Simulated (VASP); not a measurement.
# AlNi3 with r2SCAN + rVV10: from relaxation to properties, part 4 of 13

Aim: relax AlNi3, then compute properties on the relaxed cell. The start is a computed cell from the Materials Project.

VASP 6.6.1, plane waves and PAW; the level of theory is named at each step.

So far, moment of the cell, from the last line of the log (μB): step 2 (magnetic order: ferromagnetic) 0.855.

## Step 5: Magnetic order: antiferromagnetic, q = (1/2, 1/2, 1/2)

Level of this step: r2SCAN with rVV10, spin-polarised from an antiferromagnetic start; plane waves and PAW (Al, Ni) (VASP).

Next, a pattern with opposite moments, which needs a doubled cell; q is given in the reciprocal vectors of the primitive cell.

Input file INCAR:

```
SYSTEM = AlNi3
PREC = Accurate
ENCUT = 400
EDIFF = 1E-06
NELM = 100
ISMEAR = 1
SIGMA = 0.2
LREAL = .FALSE.
ALGO = Normal
METAGGA = R2SCAN
LUSE_VDW = .TRUE.
IVDW_NL = 2
BPARAM = 11.95
CPARAM = 0.0093
LASPH = .TRUE.
NBANDS = 45
ISPIN = 2
MAGMOM = 0 0 1 -1 1 -1 1 -1
LMAXMIX = 4
LORBIT = 11
LWAVE = .FALSE.
LCHARG = .FALSE.
KPAR = 8
ISIF = 2
```

Input file POSCAR:

```
AlNi3
1.0
    7.0461094534      0.0000000000      0.0000000000
    3.5230547267      3.5230547267      0.0000000000
    3.5230547267      0.0000000000      3.5230547267
Al Ni
2 6
Direct
    0.0000000000      0.0000000000      0.0000000000
    0.5000000000      0.0000000000      0.0000000000
    0.5000000000      0.5000000000      0.5000000000
    0.0000000000      0.5000000000      0.5000000000
    0.0000000000      0.0000000000      0.5000000000
    0.5000000000      0.0000000000      0.5000000000
    0.0000000000      0.5000000000      0.0000000000
    0.5000000000      0.5000000000      0.0000000000
```

Input file KPOINTS:

```
Automatic mesh
0
Gamma
6 6 6
0 0 0
```

Potentials, in the order of the species: Al and Ni (PBE family, release 64).

Command:

```bash
mpirun -np 8 vasp_std
```

The log of the run:

```text
[... set-up lines as in an earlier step ...]
 entering main loop
       N       E                     dE             d eps       ncg     rms          rms(c)
Total rVV10 correction in eV:      1.7014304    77.6638138
Total rVV10 correction in eV:      1.7014304    77.6638138
Total rVV10 correction in eV:      1.7014304    77.6638138
Total rVV10 correction in eV:      1.7014304    77.6638138
Total rVV10 correction in eV:      1.7014304    77.6638138
Total rVV10 correction in eV:      1.7014304    77.6638138
Total rVV10 correction in eV:      1.7014304    77.6638138
Total rVV10 correction in eV:      1.7014304    77.6638138
DAV:   1     0.385882370072E+03    0.38588E+03   -0.24291E+04  5760   0.165E+03
DAV:   2    -0.660935642910E+02   -0.45198E+03   -0.42859E+03  5770   0.357E+02
DAV:   3    -0.102177771140E+03   -0.36084E+02   -0.33378E+02  6000   0.132E+02
DAV:   4    -0.102915308827E+03   -0.73754E+00   -0.73512E+00  6360   0.203E+01
DAV:   5    -0.102939860598E+03   -0.24552E-01   -0.24549E-01  7847   0.277E+00    0.300E+01
Total rVV10 correction in eV:      1.5489376    77.6638093
Total rVV10 correction in eV:      1.5489376    77.6638093
Total rVV10 correction in eV:      1.5489376    77.6638093
Total rVV10 correction in eV:      1.5489376    77.6638093
Total rVV10 correction in eV:      1.5489376    77.6638093
Total rVV10 correction in eV:      1.5489376    77.6638093
Total rVV10 correction in eV:      1.5489376    77.6638093
Total rVV10 correction in eV:      1.5489376    77.6638093
DAV:   6    -0.975403992962E+02    0.53995E+01   -0.12100E+02  6150   0.142E+02    0.321E+01
Total rVV10 correction in eV:      1.6174820    77.6638086
Total rVV10 correction in eV:      1.6174820    77.6638086
Total rVV10 correction in eV:      1.6174820    77.6638086
Total rVV10 correction in eV:      1.6174820    77.6638086
Total rVV10 correction in eV:      1.6174820    77.6638086
Total rVV10 correction in eV:      1.6174820    77.6638086
Total rVV10 correction in eV:      1.6174820    77.6638086
Total rVV10 correction in eV:      1.6174820    77.6638086
DAV:   7    -0.867009892497E+02    0.10839E+02   -0.34188E+01  6624   0.735E+01    0.413E+00
Total rVV10 correction in eV:      1.6119213    77.6638090
Total rVV10 correction in eV:      1.6119213    77.6638090
Total rVV10 correction in eV:      1.6119213    77.6638090
Total rVV10 correction in eV:      1.6119213    77.6638090
Total rVV10 correction in eV:      1.6119213    77.6638090
Total rVV10 correction in eV:      1.6119213    77.6638090
Total rVV10 correction in eV:      1.6119213    77.6638090
Total rVV10 correction in eV:      1.6119213    77.6638090
DAV:   8    -0.869031633912E+02   -0.20217E+00   -0.13388E+00  6459   0.862E+00    0.294E+00
Total rVV10 correction in eV:      1.6049343    77.6638090
Total rVV10 correction in eV:      1.6049343    77.6638090
Total rVV10 correction in eV:      1.6049343    77.6638090
Total rVV10 correction in eV:      1.6049343    77.6638090
Total rVV10 correction in eV:      1.6049343    77.6638090
Total rVV10 correction in eV:      1.6049343    77.6638090
Total rVV10 correction in eV:      1.6049343    77.6638090
Total rVV10 correction in eV:      1.6049343    77.6638090
DAV:   9    -0.868774592037E+02    0.25704E-01   -0.15122E-01  6667   0.347E+00    0.156E+00
Total rVV10 correction in eV:      1.6001588    77.6638090
Total rVV10 correction in eV:      1.6001588    77.6638090
Total rVV10 correction in eV:      1.6001588    77.6638090
Total rVV10 correction in eV:      1.6001588    77.6638090
Total rVV10 correction in eV:      1.6001588    77.6638090
Total rVV10 correction in eV:      1.6001588    77.6638090
Total rVV10 correction in eV:      1.6001588    77.6638090
Total rVV10 correction in eV:      1.6001588    77.6638090
DAV:  10    -0.868677382556E+02    0.97209E-02   -0.25661E-02  7598   0.162E+00    0.713E-01
Total rVV10 correction in eV:      1.5981601    77.6638089
Total rVV10 correction in eV:      1.5981601    77.6638089
Total rVV10 correction in eV:      1.5981601    77.6638089
Total rVV10 correction in eV:      1.5981601    77.6638089
Total rVV10 correction in eV:      1.5981601    77.6638089
Total rVV10 correction in eV:      1.5981601    77.6638089
Total rVV10 correction in eV:      1.5981601    77.6638089
Total rVV10 correction in eV:      1.5981601    77.6638089
DAV:  11    -0.868699128195E+02   -0.21746E-02   -0.12336E-02  7735   0.110E+00    0.303E-01
Total rVV10 correction in eV:      1.5978686    77.6638089
Total rVV10 correction in eV:      1.5978686    77.6638089
Total rVV10 correction in eV:      1.5978686    77.6638089
Total rVV10 correction in eV:      1.5978686    77.6638089
Total rVV10 correction in eV:      1.5978686    77.6638089
Total rVV10 correction in eV:      1.5978686    77.6638089
Total rVV10 correction in eV:      1.5978686    77.6638089
Total rVV10 correction in eV:      1.5978686    77.6638089
DAV:  12    -0.868731643023E+02   -0.32515E-02   -0.68740E-03  9798   0.997E-01    0.201E-01
Total rVV10 correction in eV:      1.5981284    77.6638089
Total rVV10 correction in eV:      1.5981284    77.6638089
Total rVV10 correction in eV:      1.5981284    77.6638089
Total rVV10 correction in eV:      1.5981284    77.6638089
Total rVV10 correction in eV:      1.5981284    77.6638089
Total rVV10 correction in eV:      1.5981284    77.6638089
Total rVV10 correction in eV:      1.5981284    77.6638089
Total rVV10 correction in eV:      1.5981284    77.6638089
DAV:  13    -0.868757328044E+02   -0.25685E-02   -0.31566E-03  9985   0.785E-01    0.168E-01
Total rVV10 correction in eV:      1.5981253    77.6638089
Total rVV10 correction in eV:      1.5981253    77.6638089
Total rVV10 correction in eV:      1.5981253    77.6638089
Total rVV10 correction in eV:      1.5981253    77.6638089
Total rVV10 correction in eV:      1.5981253    77.6638089
Total rVV10 correction in eV:      1.5981253    77.6638089
Total rVV10 correction in eV:      1.5981253    77.6638089
Total rVV10 correction in eV:      1.5981253    77.6638089
DAV:  14    -0.868775057238E+02   -0.17729E-02   -0.13413E-03 10183   0.554E-01    0.153E-01
Total rVV10 correction in eV:      1.5978842    77.6638089
Total rVV10 correction in eV:      1.5978842    77.6638089
Total rVV10 correction in eV:      1.5978842    77.6638089
Total rVV10 correction in eV:      1.5978842    77.6638089
Total rVV10 correction in eV:      1.5978842    77.6638089
Total rVV10 correction in eV:      1.5978842    77.6638089
Total rVV10 correction in eV:      1.5978842    77.6638089
Total rVV10 correction in eV:      1.5978842    77.6638089
DAV:  15    -0.868780815748E+02   -0.57585E-03   -0.18763E-02  7509   0.304E+00    0.161E-01
Total rVV10 correction in eV:      1.5979532    77.6638089
Total rVV10 correction in eV:      1.5979532    77.6638089
Total rVV10 correction in eV:      1.5979532    77.6638089
Total rVV10 correction in eV:      1.5979532    77.6638089
Total rVV10 correction in eV:      1.5979532    77.6638089
Total rVV10 correction in eV:      1.5979532    77.6638089
Total rVV10 correction in eV:      1.5979532    77.6638089
Total rVV10 correction in eV:      1.5979532    77.6638089
DAV:  16    -0.868794598177E+02   -0.13782E-02   -0.61905E-03  7014   0.222E+00    0.119E-01
Total rVV10 correction in eV:      1.5979572    77.6638089
Total rVV10 correction in eV:      1.5979572    77.6638089
Total rVV10 correction in eV:      1.5979572    77.6638089
Total rVV10 correction in eV:      1.5979572    77.6638089
Total rVV10 correction in eV:      1.5979572    77.6638089
Total rVV10 correction in eV:      1.5979572    77.6638089
Total rVV10 correction in eV:      1.5979572    77.6638089
Total rVV10 correction in eV:      1.5979572    77.6638089
DAV:  17    -0.868797223160E+02   -0.26250E-03   -0.39327E-04  6112   0.161E-01    0.969E-02
Total rVV10 correction in eV:      1.5979239    77.6638089
Total rVV10 correction in eV:      1.5979239    77.6638089
Total rVV10 correction in eV:      1.5979239    77.6638089
Total rVV10 correction in eV:      1.5979239    77.6638089
Total rVV10 correction in eV:      1.5979239    77.6638089
Total rVV10 correction in eV:      1.5979239    77.6638089
Total rVV10 correction in eV:      1.5979239    77.6638089
Total rVV10 correction in eV:      1.5979239    77.6638089
DAV:  18    -0.868805486507E+02   -0.82633E-03   -0.26888E-03  7288   0.123E+00    0.344E-02
Total rVV10 correction in eV:      1.5979431    77.6638089
Total rVV10 correction in eV:      1.5979431    77.6638089
Total rVV10 correction in eV:      1.5979431    77.6638089
Total rVV10 correction in eV:      1.5979431    77.6638089
Total rVV10 correction in eV:      1.5979431    77.6638089
Total rVV10 correction in eV:      1.5979431    77.6638089
Total rVV10 correction in eV:      1.5979431    77.6638089
Total rVV10 correction in eV:      1.5979431    77.6638089
DAV:  19    -0.868807316940E+02   -0.18304E-03   -0.53193E-04  8358   0.341E-01    0.165E-02
Total rVV10 correction in eV:      1.5979468    77.6638089
Total rVV10 correction in eV:      1.5979468    77.6638089
Total rVV10 correction in eV:      1.5979468    77.6638089
Total rVV10 correction in eV:      1.5979468    77.6638089
Total rVV10 correction in eV:      1.5979468    77.6638089
Total rVV10 correction in eV:      1.5979468    77.6638089
Total rVV10 correction in eV:      1.5979468    77.6638089
Total rVV10 correction in eV:      1.5979468    77.6638089
DAV:  20    -0.868807225309E+02    0.91631E-05   -0.18865E-05  8222   0.540E-02    0.168E-02
Total rVV10 correction in eV:      1.5979392    77.6638089
Total rVV10 correction in eV:      1.5979392    77.6638089
Total rVV10 correction in eV:      1.5979392    77.6638089
Total rVV10 correction in eV:      1.5979392    77.6638089
Total rVV10 correction in eV:      1.5979392    77.6638089
Total rVV10 correction in eV:      1.5979392    77.6638089
Total rVV10 correction in eV:      1.5979392    77.6638089
Total rVV10 correction in eV:      1.5979392    77.6638089
DAV:  21    -0.868807494392E+02   -0.26908E-04   -0.40539E-05  6954   0.140E-01    0.393E-03
Total rVV10 correction in eV:      1.5979364    77.6638089
Total rVV10 correction in eV:      1.5979364    77.6638089
Total rVV10 correction in eV:      1.5979364    77.6638089
Total rVV10 correction in eV:      1.5979364    77.6638089
Total rVV10 correction in eV:      1.5979364    77.6638089
Total rVV10 correction in eV:      1.5979364    77.6638089
Total rVV10 correction in eV:      1.5979364    77.6638089
Total rVV10 correction in eV:      1.5979364    77.6638089
DAV:  22    -0.868807510006E+02   -0.15613E-05   -0.21854E-05  8892   0.606E-02    0.344E-03
Total rVV10 correction in eV:      1.5979374    77.6638089
Total rVV10 correction in eV:      1.5979374    77.6638089
Total rVV10 correction in eV:      1.5979374    77.6638089
Total rVV10 correction in eV:      1.5979374    77.6638089
Total rVV10 correction in eV:      1.5979374    77.6638089
Total rVV10 correction in eV:      1.5979374    77.6638089
Total rVV10 correction in eV:      1.5979374    77.6638089
Total rVV10 correction in eV:      1.5979374    77.6638089
DAV:  23    -0.868807511922E+02   -0.19161E-06   -0.31363E-06  5006   0.263E-02
Total rVV10 correction in eV:      1.5979330    77.6638089
Total rVV10 correction in eV:      1.5979330    77.6638089
Total rVV10 correction in eV:      1.5979330    77.6638089
Total rVV10 correction in eV:      1.5979330    77.6638089
Total rVV10 correction in eV:      1.5979330    77.6638089
Total rVV10 correction in eV:      1.5979330    77.6638089
Total rVV10 correction in eV:      1.5979330    77.6638089
Total rVV10 correction in eV:      1.5979330    77.6638089
Total rVV10 correction in eV:      1.5979378    77.6638089
Total rVV10 correction in eV:      1.5979378    77.6638089
Total rVV10 correction in eV:      1.5979378    77.6638089
Total rVV10 correction in eV:      1.5979378    77.6638089
Total rVV10 correction in eV:      1.5979378    77.6638089
Total rVV10 correction in eV:      1.5979378    77.6638089
Total rVV10 correction in eV:      1.5979378    77.6638089
Total rVV10 correction in eV:      1.5979378    77.6638089
   1 F= -.86880751E+02 E0= -.86880198E+02  d E =-.166041E-02  mag=    -0.0000
```

Elapsed: 7.4 min, on 8 MPI ranks of Intel Xeon Platinum 8259CL at 2.50GHz (Skylake/Cascade Lake), shared host; peak memory 4.3 GiB; 59 min of CPU time.

From OUTCAR (step 5):

```text
   k-points           NKPTS =     32   k-points in BZ     NKDIM =     32   number of bands    NBANDS=     45

   ENCUT  =  400.0 eV  29.40 Ry    5.42 a.u.  11.49  8.12  8.12*2*pi/ulx,y,z

   NELECT =      66.0000    total number of electrons

 E-fermi :   9.7164

 spin component 1
 k-point     1 :       0.0000    0.0000    0.0000
  band No.  band energies     occupation
    ...
     28       9.4328      1.03109
     29       9.5638      0.98002
     30       9.5727      0.96617
     31       9.5728      0.96603
     32       9.5729      0.96587
     33       9.9648     -0.03541
     34       9.9649     -0.03541
     35       9.9650     -0.03541
     36      10.5972     -0.00000
     37      10.5973     -0.00000
    ...

 k-point     2 :       0.1667    0.0000    0.0000
  band No.  band energies     occupation
    ...
     28       9.2447      1.00213
     29       9.2447      1.00213
     30       9.4437      1.03301
     31       9.4498      1.03390
     32       9.5748      0.96273
     33       9.9183     -0.02607
     34       9.9191     -0.02647
     35       9.9193     -0.02653
     36      10.5869     -0.00000
     37      11.0372     -0.00000
    ...

  Total       -0.9650252     -0.9650252     -0.9650252      0.0022398      0.0022398      0.0022398
  in kB      -17.6791376    -17.6791376    -17.6791376      0.0410322      0.0410322      0.0410322
  external PRESSURE =     -17.6791376 kB  Pullay stress =       0.0000000 kB

 POSITION                                       TOTAL-FORCE (eV/Angst)
 -----------------------------------------------------------------------------------
      0.00000      0.00000      0.00000        -0.000000      0.000000     -0.000000
      3.52305      0.00000      0.00000        -0.000000      0.000000      0.000000
      7.04611      1.76153      1.76153         0.000000     -0.000000     -0.000000
      3.52305      1.76153      1.76153         0.000000      0.000000     -0.000000
      1.76153      0.00000      1.76153         0.000000      0.000000     -0.000000
      5.28458      0.00000      1.76153        -0.000000      0.000000      0.000000
      1.76153      1.76153      0.00000        -0.000000      0.000000      0.000000
      5.28458      1.76153      0.00000        -0.000000     -0.000000     -0.000000
 -----------------------------------------------------------------------------------
    total drift:                               -0.000000     -0.000000     -0.000000

  FREE ENERGIE OF THE ION-ELECTRON SYSTEM (eV)
  ---------------------------------------------------
  free  energy   TOTEN  =       -86.8807511922 eV

  energy  without entropy=      -86.8790907816  energy(sigma->0) =      -86.88019772

 magnetization (x)
# of ion       s       p       d       tot
------------------------------------------
    1        0.000  -0.004   0.000  -0.004
    2       -0.000   0.004   0.000   0.004
    3        0.000  -0.000   0.000   0.000
    4       -0.000   0.000  -0.000  -0.000
    5        0.000  -0.000   0.000   0.000
    6       -0.000   0.000  -0.000  -0.000
    7        0.000  -0.000   0.000   0.000
    8       -0.000   0.000  -0.000  -0.000
--------------------------------------------------
tot          0.000   0.000   0.000   0.000

[... 1 part as in an earlier step ...]

[... 14 further parts left out ...]
```

This step gave:

```
irreducible k-points    : 32
symmetry operations     : 12
free energy (TOTEN)     : -86.8808 eV
energy at zero smearing : -86.8802 eV
Fermi energy            : 9.716 eV
pressure                : -1.768 GPa
```

The energy lies +16.6 meV an atom from the first pattern. The moments fall under 0.1 μB, and the mesh shows no gap.

(Part 4 of 13 ends here.)

[Lines on the potential files, build, host, timing and source positions are cut from VASP's logs without a mark.]

[Logs are printed without paths, hosts, clocks, repeated set-up lines and the standing remarks that a program may print on its own settings, such as how far it seeks lower states.]

[Hosts, paths, dates, database ids (printed as entryN), source tags and the programs' standing remarks are cut or masked in the printed files.]

[A measured line is paired with the nearest computed mode of its activity, which favours agreement.]

[In band tables of VASP the shares of atoms and orbitals are scaled to a sum of 1 inside the atoms' spheres.]
